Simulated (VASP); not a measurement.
VASP runs on Hf2Hg (space group I4/mmm) share one base input (LDA (Ceperley-Alder, Perdew-Zunger), plane waves, VASP's LDA PAW potentials (set 64)) and change the settings named in each case.

**INCAR**
```
SYSTEM = Hf2Hg
PREC = Accurate
ENCUT = 300
EDIFF = 1E-6
NELM = 100
ALGO = Normal
LREAL = .FALSE.
LASPH = .TRUE.
ISMEAR = 0
SIGMA = 0.05
LMAXMIX = 6
LWAVE = .FALSE.
LCHARG = .FALSE.
ISIF = 2
```

POSCAR:
```
Hf2Hg
1.0
 -1.6510540000   1.6510540000   5.7528220000
  1.6510540000  -1.6510540000   5.7528220000
  1.6510540000   1.6510540000  -5.7528220000
Hf Hg
2 1
direct
  0.6657300000   0.6657300000   0.0000000000
  0.3342700000   0.3342700000   0.0000000000
  0.0000000000   0.0000000000   0.0000000000
```

File KPOINTS:
```
kpoints
0
gamma
 10 10 10
0 0 0
```

POTCAR, in this order: Hf_pv Hg (LDA.64 set). Program: vasp_std.

```json
[
 {"change": "base run", "E(σ→0) (eV/atom)": "-7.6541", "pressure (GPa)": "-3.53", "largest force (eV/Å)": "0.033", "−TS (eV)": "-0.0034"},
 {"change": "GGA = PS, POTCAR Hf_pv Hg (PBE.64 set)", "E(σ→0) (eV/atom)": "-7.3874", "pressure (GPa)": "-0.19", "largest force (eV/Å)": "0.020", "−TS (eV)": "-0.0031"},
 {"change": "GGA_COMPAT = .FALSE., LNONCOLLINEAR = .TRUE., LSORBIT = .TRUE., MAGMOM = 0.0 0.0 0.0 0.0 0.0 0.0 0.0 0.0 0.0, program vasp_ncl", "E(σ→0) (eV/atom)": "-8.2379", "pressure (GPa)": "-4.05", "largest force (eV/Å)": "0.025", "−TS (eV)": "-0.0033"},
 {"change": "KPOINTS 8×8×8 Γ-centred mesh", "E(σ→0) (eV/atom)": "-7.6541", "pressure (GPa)": "-3.64", "largest force (eV/Å)": "0.030", "−TS (eV)": "-0.0042"}
]
```
 Energies of different potentials or functionals have different zeros.  Unless said otherwise, spin-orbit coupling is left out, though it shifts the bands of the heavy elements here. At 300 eV the pressure can carry a Pulay error.

Left out are runs that ran out of time, are held back, or changed the cell or the kind of run, fixed moments of cells without a moment, rows past the twelfth, gaps on odd meshes, pressures of charged cells and columns that move by less than the noise.

The structure comes from a computed database's Hf2Hg entry; how it stands against other phases isn't given here. The cell was not relaxed at this level, its lattice was scaled by up to 2.5 %.
